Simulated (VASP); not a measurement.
Method: PBE GGA, VASP's PBE PAW potentials (set 64) (plane waves; VASP 6.6.1).

VASP ran on this input.

### POSCAR
```
Hf32S64
1.0
 14.5571239152   0.0000000000   0.0000000000
 -7.2785619578  12.6068390321   0.0000000000
  0.0000000000   0.0000000000  13.5514330220
Hf S
32 64
Cartesian
  0.0000000000   0.0000000000   0.0000000000
  0.0000000000   0.0000000000   6.7757165110
 -1.8196404895   3.1517097580   0.0000000000
 -1.8196404895   3.1517097580   6.7757165110
 -3.6392809789   6.3034195160   0.0000000000
 -3.6392809789   6.3034195160   6.7757165110
 -5.4589214683   9.4551292741   0.0000000000
 -5.4589214683   9.4551292741   6.7757165110
  3.6392809788   0.0000000000   0.0000000000
  3.6392809788   0.0000000000   6.7757165110
  1.8196404894   3.1517097580   0.0000000000
  1.8196404894   3.1517097580   6.7757165110
 -0.0000000001   6.3034195160   0.0000000000
 -0.0000000001   6.3034195160   6.7757165110
 -1.8196404896   9.4551292741   0.0000000000
 -1.8196404896   9.4551292741   6.7757165110
  7.2785619576   0.0000000000   0.0000000000
  7.2785619576   0.0000000000   6.7757165110
  5.4589214681   3.1517097580   0.0000000000
  5.4589214681   3.1517097580   6.7757165110
  3.6392809787   6.3034195160   0.0000000000
  3.6392809787   6.3034195160   6.7757165110
  1.8196404892   9.4551292741   0.0000000000
  1.8196404892   9.4551292741   6.7757165110
 10.9178429364   0.0000000000   0.0000000000
 10.9178429364   0.0000000000   6.7757165110
  9.0982024469   3.1517097580   0.0000000000
  9.0982024469   3.1517097580   6.7757165110
  7.2785619575   6.3034195160   0.0000000000
  7.2785619575   6.3034195160   6.7757165110
  5.4589214680   9.4551292741   0.0000000000
  5.4589214680   9.4551292741   6.7757165110
  1.8196477679   1.0505657171   5.3334613870
 -0.0000072786   2.1011440410   1.4422551240
  1.8196477679   1.0505657171  12.1091778980
 -0.0000072786   2.1011440410   8.2179716350
  0.0000072785   4.2022754751   5.3334613870
 -1.8196477680   5.2528537990   1.4422551240
  0.0000072785   4.2022754751  12.1091778980
 -1.8196477680   5.2528537990   8.2179716350
 -1.8196332110   7.3539852331   5.3334613870
 -3.6392882575   8.4045635570   1.4422551240
 -1.8196332110   7.3539852331  12.1091778980
 -3.6392882575   8.4045635570   8.2179716350
 -3.6392737004  10.5056949911   5.3334613870
 -5.4589287469  11.5562733150   1.4422551240
 -3.6392737004  10.5056949911  12.1091778980
 -5.4589287469  11.5562733150   8.2179716350
  5.4589287467   1.0505657171   5.3334613870
  3.6392737002   2.1011440410   1.4422551240
  5.4589287467   1.0505657171  12.1091778980
  3.6392737002   2.1011440410   8.2179716350
  3.6392882573   4.2022754751   5.3334613870
  1.8196332108   5.2528537990   1.4422551240
  3.6392882573   4.2022754751  12.1091778980
  1.8196332108   5.2528537990   8.2179716350
  1.8196477678   7.3539852331   5.3334613870
 -0.0000072787   8.4045635570   1.4422551240
  1.8196477678   7.3539852331  12.1091778980
 -0.0000072787   8.4045635570   8.2179716350
  0.0000072784  10.5056949911   5.3334613870
 -1.8196477681  11.5562733150   1.4422551240
  0.0000072784  10.5056949911  12.1091778980
 -1.8196477681  11.5562733150   8.2179716350
  9.0982097255   1.0505657171   5.3334613870
  7.2785546790   2.1011440410   1.4422551240
  9.0982097255   1.0505657171  12.1091778980
  7.2785546790   2.1011440410   8.2179716350
  7.2785692361   4.2022754751   5.3334613870
  5.4589141896   5.2528537990   1.4422551240
  7.2785692361   4.2022754751  12.1091778980
  5.4589141896   5.2528537990   8.2179716350
  5.4589287466   7.3539852331   5.3334613870
  3.6392737001   8.4045635570   1.4422551240
  5.4589287466   7.3539852331  12.1091778980
  3.6392737001   8.4045635570   8.2179716350
  3.6392882572  10.5056949911   5.3334613870
  1.8196332107  11.5562733150   1.4422551240
  3.6392882572  10.5056949911  12.1091778980
  1.8196332107  11.5562733150   8.2179716350
 12.7374907043   1.0505657171   5.3334613870
 10.9178356578   2.1011440410   1.4422551240
 12.7374907043   1.0505657171  12.1091778980
 10.9178356578   2.1011440410   8.2179716350
 10.9178502149   4.2022754751   5.3334613870
  9.0981951684   5.2528537990   1.4422551240
 10.9178502149   4.2022754751  12.1091778980
  9.0981951684   5.2528537990   8.2179716350
  9.0982097254   7.3539852331   5.3334613870
  7.2785546789   8.4045635570   1.4422551240
  9.0982097254   7.3539852331  12.1091778980
  7.2785546789   8.4045635570   8.2179716350
  7.2785692360  10.5056949911   5.3334613870
  5.4589141895  11.5562733150   1.4422551240
  7.2785692360  10.5056949911  12.1091778980
  5.4589141895  11.5562733150   8.2179716350
```

### KPOINTS
```
Automatic
0
gamma
1 1 1
```

### INCAR
```
# general
SYSTEM   =  Hf32S64
PREC     =  Normal
ENCUT    =  400   # plane-wave cut-off (eV)
LREAL    =  Auto
LASPH    =  T
SYMPREC  =  1E-4

# electronic loop
EDIFF    =  1E-6   # SCF stop (eV)
NELM     =  100
NELMIN   =  4
ALGO     =  Fast
LMAXMIX  =  6   # l cut-off of mixed one-centre charges

# smearing
ISMEAR   =  0   # Gaussian
SIGMA    =  0.05   # width (eV)

# functional
GGA      =  PE   # PBE

# output
LWAVE    =  F
LCHARG   =  F
LORBIT   =  11
LVHAR    =  T
```

POTCAR, in this order: Hf S (PBE.64 set). Program: vasp_gam. Read from the step before: WAVECAR.

Output

**OSZICAR**
```
       N       E                     dE             d eps       ncg     rms          rms(c)
DAV:   1    -0.732424710341E+03   -0.73242E+03   -0.63292E-05   760   0.895E-03    0.135E-02
RMM:   2    -0.732424706871E+03    0.34693E-05   -0.21963E-05   603   0.482E-03    0.293E-03
RMM:   3    -0.732424707500E+03   -0.62822E-06   -0.98504E-06   697   0.299E-03    0.409E-03
RMM:   4    -0.732424706988E+03    0.51174E-06   -0.50940E-07   428   0.105E-03
   1 F= -.73242471E+03 E0= -.73242471E+03  d E =-.166580E-12
```

File OUTCAR:
```
------------------------ aborting loop because EDIFF is reached ----------------------------------------
  FORCE on cell =-STRESS in cart. coord.  units (eV):
  Direction    XX          YY          ZZ          XY          YZ          ZX
  --------------------------------------------------------------------------------------
  Total        9.4609036      9.4609034     -1.2102693     -0.0000000      0.0000000      0.0000000
  in kB        6.0950348      6.0950347     -0.7796965     -0.0000000      0.0000000      0.0000000
  external PRESSURE =       3.8034576 kB  Pullay stress =       0.0000000 kB
  volume of cell :     2486.95
      direct lattice vectors                 reciprocal lattice vectors
    14.557123915  0.000000000  0.000000000     0.068694888  0.039661012  0.000000000
    -7.278561958 12.606839032  0.000000000     0.000000000  0.079322025  0.000000000
     0.000000000  0.000000000 13.551433022     0.000000000  0.000000000  0.073792934
  FREE ENERGIE OF THE ION-ELECTRON SYSTEM (eV)
  ---------------------------------------------------
  free  energy   TOTEN  =      -732.4247069879 eV

  energy  without entropy=     -732.4247069879  energy(sigma->0) =     -732.42470699

 total charge

# of ion       s       p       d       tot
------------------------------------------
    1        0.483   0.648   1.896   3.027
    2        0.483   0.648   1.896   3.027
    3        0.483   0.648   1.896   3.027
    4        0.483   0.648   1.896   3.027
    5        0.483   0.648   1.896   3.027
    6        0.483   0.648   1.896   3.027
    7        0.483   0.648   1.896   3.027
    8        0.483   0.648   1.896   3.027
    9        0.483   0.648   1.896   3.027
   10        0.483   0.648   1.896   3.027
   11        0.483   0.648   1.896   3.027
   12        0.483   0.648   1.896   3.027
   13        0.483   0.648   1.896   3.027
   14        0.483   0.648   1.896   3.027
   15        0.483   0.648   1.896   3.027
   16        0.483   0.648   1.896   3.027
   17        0.483   0.648   1.896   3.027
   18        0.483   0.648   1.896   3.027
   19        0.483   0.648   1.896   3.027
   20        0.483   0.648   1.896   3.027
   21        0.483   0.648   1.896   3.027
   22        0.483   0.648   1.896   3.027
   23        0.483   0.648   1.896   3.027
   24        0.483   0.648   1.896   3.027
   25        0.483   0.648   1.896   3.027
   26        0.483   0.648   1.896   3.027
   27        0.483   0.648   1.896   3.027
   28        0.483   0.648   1.896   3.027
   29        0.483   0.648   1.896   3.027
   30        0.483   0.648   1.896   3.027
   31        0.483   0.648   1.896   3.027
   32        0.483   0.648   1.896   3.027
   33        1.339   2.432   0.000   3.772
   34        1.339   2.432   0.000   3.772
   35        1.339   2.432   0.000   3.772
   36        1.339   2.432   0.000   3.772
   37        1.339   2.432   0.000   3.772
   38        1.339   2.432   0.000   3.772
   39        1.339   2.432   0.000   3.772
   40        1.339   2.432   0.000   3.772
   41        1.339   2.432   0.000   3.772
   42        1.339   2.432   0.000   3.772
   43        1.339   2.432   0.000   3.772
   44        1.339   2.432   0.000   3.772
   45        1.339   2.432   0.000   3.772
   46        1.339   2.432   0.000   3.772
   47        1.339   2.432   0.000   3.772
   48        1.339   2.432   0.000   3.772
   49        1.339   2.432   0.000   3.772
   50        1.339   2.432   0.000   3.772
   51        1.339   2.432   0.000   3.772
   52        1.339   2.432   0.000   3.772
   53        1.339   2.432   0.000   3.772
   54        1.339   2.432   0.000   3.772
   55        1.339   2.432   0.000   3.772
   56        1.339   2.432   0.000   3.772
   57        1.339   2.432   0.000   3.772
   58        1.339   2.432   0.000   3.772
   59        1.339   2.432   0.000   3.772
   60        1.339   2.432   0.000   3.772
   61        1.339   2.432   0.000   3.772
   62        1.339   2.432   0.000   3.772
   63        1.339   2.432   0.000   3.772
   64        1.339   2.432   0.000   3.772
   65        1.339   2.432   0.000   3.772
   66        1.339   2.432   0.000   3.772
   67        1.339   2.432   0.000   3.772
   68        1.339   2.432   0.000   3.772
   69        1.339   2.432   0.000   3.772
   70        1.339   2.432   0.000   3.772
   71        1.339   2.432   0.000   3.772
   72        1.339   2.432   0.000   3.772
   73        1.339   2.432   0.000   3.772
   74        1.339   2.432   0.000   3.772
   75        1.339   2.432   0.000   3.772
   76        1.339   2.432   0.000   3.772
   77        1.339   2.432   0.000   3.772
   78        1.339   2.432   0.000   3.772
   79        1.339   2.432   0.000   3.772
   80        1.339   2.432   0.000   3.772
   81        1.339   2.432   0.000   3.772
   82        1.339   2.432   0.000   3.772
   83        1.339   2.432   0.000   3.772
   84        1.339   2.432   0.000   3.772
   85        1.339   2.432   0.000   3.772
   86        1.339   2.432   0.000   3.772
   87        1.339   2.432   0.000   3.772
   88        1.339   2.432   0.000   3.772
...
```
(Selected blocks of OUTCAR.)

**OUTCAR**
```
 val. band max:        1.9593152550   @ k =   0.0000   0.0000   0.0000

 cond. band min:       3.1531123077   @ k =   0.0000   0.0000   0.0000


 Fermi energy:         2.2170033635

 k-point     1 :       0.0000    0.0000    0.0000
  band No.  band energies     occupation
      1     -10.8587      2.00000
      2     -10.8182      2.00000
      3     -10.2549      2.00000
      4     -10.2549      2.00000
      5     -10.2549      2.00000
      6     -10.2549      2.00000
      7     -10.2549      2.00000
      8     -10.2549      2.00000
      9     -10.2192      2.00000
     10     -10.2192      2.00000
     11     -10.2192      2.00000
     12     -10.2192      2.00000
     13     -10.2191      2.00000
     14     -10.2191      2.00000
     15      -9.7275      2.00000
     16      -9.7275      2.00000
     17      -9.7275      2.00000
     18      -9.7134      2.00000
     19      -9.7134      2.00000
     20      -9.7133      2.00000
     21      -9.5526      2.00000
     22      -9.5526      2.00000
     23      -9.5526      2.00000
     24      -9.5526      2.00000
     25      -9.5526      2.00000
     26      -9.5526      2.00000
     27      -9.5328      2.00000
     28      -9.5328      2.00000
     29      -9.5328      2.00000
     30      -9.5328      2.00000
     31      -9.5328      2.00000
     32      -9.5328      2.00000
     33      -9.5246      2.00000
     34      -9.5246      2.00000
     35      -9.5246      2.00000
     36      -9.5246      2.00000
     37      -9.5246      2.00000
     38      -9.5246      2.00000
     39      -9.5200      2.00000
     40      -9.4997      2.00000
     41      -9.4997      2.00000
     42      -9.4997      2.00000
     43      -9.4997      2.00000
     44      -9.4997      2.00000
     45      -9.4997      2.00000
     46      -9.4803      2.00000
     47      -9.4803      2.00000
     48      -9.4803      2.00000
     49      -9.4803      2.00000
     50      -9.4803      2.00000
     51      -9.4803      2.00000
...
```

The supercell is sampled at Γ alone, which is coarse: total energies, pressure and levels can be off, energies of defects by several tenths of an eV. Unless said otherwise, spin-orbit coupling is left out, though it shifts the bands of the heavy elements here.

The cell is a supercell, built from a database entry that may be metastable or hypothetical.
